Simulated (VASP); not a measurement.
Method: PBE GGA, VASP's PBE PAW potentials (set 64) (plane waves; VASP 6.6.1).

VASP ran on this input.

**INCAR**
```
SYSTEM  =  Mo
PREC  =  Accurate; ENCUT  =  480; LREAL  =  .FALSE.
LASPH  =  .TRUE.
EDIFF  =  1E-7; NELM  =  100; ALGO  =  Normal
LMAXMIX  =  4
ISMEAR  =  1; SIGMA  =  0.1
GGA  =  PE
ISIF  =  2
LWAVE  =  .FALSE.; LCHARG  =  .FALSE.
```

File KPOINTS:
```
Automatic mesh
0
Gamma
16 16 16
0 0 0
```

POSCAR:
```
Mo
1.6432010
 -0.9615387104   0.9615387104   1.0000002588
  0.9615387104  -0.9615387104   1.0000002588
  0.9615387104   0.9615387104  -1.0000002588
Mo
1
Cart
  0.0000000000   0.0000000000   0.0000000000
```

POTCAR, in this order: Mo_sv (PBE.64 set). Program: vasp_std.

The run wrote:

### OUTCAR
```
 ion  position               nearest neighbor table
   1  0.000  0.000  0.000-
  LATTYP: Found a body centered tetragonal cell.
 ALAT       =     3.1600027410
 C/A-ratio  =     1.0400000000
 Subroutine PRICEL returns:
 Original cell was already a primitive cell.
 Subroutine GETGRP returns: Found 16 space group operations
The static configuration has the point symmetry D_4h.
The dynamic configuration has the point symmetry D_4h.
 Subroutine INISYM returns: Found 16 space group operations
 Subroutine IBZKPT returns following result:
 Found    349 irreducible k-points:

 Following reciprocal coordinates:
            Coordinates               Weight
  0.000000  0.000000  0.000000      1.000000
  0.062500  0.000000  0.000000      8.000000
  0.125000  0.000000  0.000000      8.000000
  0.187500  0.000000  0.000000      8.000000
  0.250000  0.000000  0.000000      8.000000
  0.312500  0.000000  0.000000      8.000000
  0.375000  0.000000  0.000000      8.000000
  0.437500 -0.000000  0.000000      8.000000
  0.500000  0.000000  0.000000      4.000000
  0.062500  0.062500  0.000000      8.000000
  0.125000  0.062500  0.000000     16.000000
  0.187500  0.062500  0.000000     16.000000
  0.250000  0.062500  0.000000     16.000000
  0.312500  0.062500  0.000000     16.000000
  0.375000  0.062500  0.000000     16.000000
  0.437500  0.062500  0.000000     16.000000
  0.500000  0.062500 -0.000000     16.000000
 -0.437500  0.062500 -0.000000     16.000000
 -0.375000  0.062500  0.000000     16.000000
 -0.312500  0.062500  0.000000     16.000000
 -0.250000  0.062500  0.000000     16.000000
 -0.187500  0.062500  0.000000     16.000000
 -0.125000  0.062500  0.000000     16.000000
 -0.062500  0.062500  0.000000      4.000000
...
```

**OSZICAR**
```
       N       E                     dE             d eps       ncg     rms          rms(c)
DAV:   1     0.857329684875E+02    0.85733E+02   -0.80029E+03  7769   0.123E+03
DAV:   2    -0.103326192327E+02   -0.96066E+02   -0.93052E+02  8441   0.329E+02
DAV:   3    -0.116070488187E+02   -0.12744E+01   -0.12645E+01  8852   0.377E+01
DAV:   4    -0.116104359222E+02   -0.33871E-02   -0.33868E-02  8436   0.229E+00
DAV:   5    -0.116104542938E+02   -0.18372E-04   -0.18371E-04  8911   0.165E-01    0.132E+01
DAV:   6    -0.109903428700E+02    0.62011E+00   -0.11411E+00  8380   0.127E+01    0.327E+00
DAV:   7    -0.109114309385E+02    0.78912E-01   -0.21396E-01  9086   0.512E+00    0.105E+00
DAV:   8    -0.109077833284E+02    0.36476E-02   -0.44114E-03  8047   0.967E-01    0.193E-01
DAV:   9    -0.109078175889E+02   -0.34261E-04   -0.21596E-04  9066   0.192E-01    0.661E-02
DAV:  10    -0.109078268181E+02   -0.92292E-05   -0.12863E-05  8224   0.458E-02    0.877E-03
DAV:  11    -0.109078269579E+02   -0.13981E-06   -0.61467E-07  9211   0.825E-03    0.113E-03
DAV:  12    -0.109078268091E+02    0.14886E-06   -0.12641E-08  4532   0.144E-03    0.538E-05
DAV:  13    -0.109078268213E+02   -0.12257E-07   -0.48696E-10  4301   0.307E-04
   1 F= -.10907827E+02 E0= -.10907796E+02  d E =-.917957E-04
```

**OUTCAR**
```
------------------------ aborting loop because EDIFF is reached ----------------------------------------
  FORCE on cell =-STRESS in cart. coord.  units (eV):
  Direction    XX          YY          ZZ          XY          YZ          ZX
  --------------------------------------------------------------------------------------
  Total       -0.5138387     -0.5138387     -1.6344799      0.0000000     -0.0000000      0.0000000
  in kB      -50.1731876    -50.1731876   -159.5969014      0.0000000     -0.0000000      0.0000000
  external PRESSURE =     -86.6477589 kB  Pullay stress =       0.0000000 kB
  volume of cell :       16.41
      direct lattice vectors                 reciprocal lattice vectors
    -1.580001371  1.580001371  1.643201425     0.000000000  0.316455422  0.304284059
     1.580001371 -1.580001371  1.643201425     0.316455422  0.000000000  0.304284059
     1.580001371  1.580001371 -1.643201425     0.316455422  0.316455422  0.000000000
 POSITION                                       TOTAL-FORCE (eV/Angst)
 -----------------------------------------------------------------------------------
      0.00000      0.00000      0.00000         0.000000     -0.000000     -0.000000
 -----------------------------------------------------------------------------------
    total drift:                                0.000000     -0.000000      0.000000
  FREE ENERGIE OF THE ION-ELECTRON SYSTEM (eV)
  ---------------------------------------------------
  free  energy   TOTEN  =       -10.9078268213 eV

  energy  without entropy=      -10.9077350256  energy(sigma->0) =      -10.90779622
```
(Selected blocks of OUTCAR.)

The compound is Mo in the bcc structure. This cell was strained or had an atom moved on purpose.
